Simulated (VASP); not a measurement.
As on the Si site in a 216-atom supercell of Si (diamond). These are PBE GGA, VASP's PBE PAW potentials (set 64) (plane waves; VASP 6.6.1) values and carry that method's errors. Settings: PREC = Normal, LREAL = Auto, EDIFF = 1E-5, 400 eV cut-off, 1×1×1 Γ-centred mesh, Gaussian smearing of 0.050 eV, potentials Si As.

The supercell is sampled at Γ alone, which is coarse: total energies, pressure and levels can be off, energies of defects by several tenths of an eV.

The cell is small, and no image-charge or alignment corrections are applied, so charged states are rough. Cells without a magnetic element ran without spin where the electron count is even or the host is a metal, so triplet states are missed.

| charge q | E(defect, q) − E(host) (eV) |
|---|---|
| +1 | -5.044 |
| 0 | 1.171 |

In the host supercell the valence-band maximum lies at 5.628 eV and the gap at Γ is 0.75 eV. The conduction-band minimum of Si doesn't fold onto Γ in this cell, so the true PBE gap is smaller.

Problem. With the elements' solids or diatomic molecules as reservoirs, the host's own from the same supercell (μ(Si) = -5.411 eV, μ(As) = -4.672 eV), what is the formation energy of the neutral defect?

Solution. E_f = 1.171 − (-4.672) + (-5.411) = 0.43 eV.

Problem. Where do the levels between neighbouring charge states lie, counted from the valence-band maximum?

Solution. With ε(q/q−1) = E(q−1) − E(q) − E_VBM: ε(+1/0) = 0.59 eV, inside the gap at Γ. Arsenic is in fact a shallow donor, with its level just below the conduction band, so the depth seen here is an artefact of the small cell and its Γ sampling. Further states are not part of this set, so this doesn't settle which are stable.

Runs of the series that failed, ran out of time, didn't relax or are held back are left out.

In the neutral cell the total moment is imposed (NUPDOWN = 1, one unpaired electron); the +1 cell ran without spin.
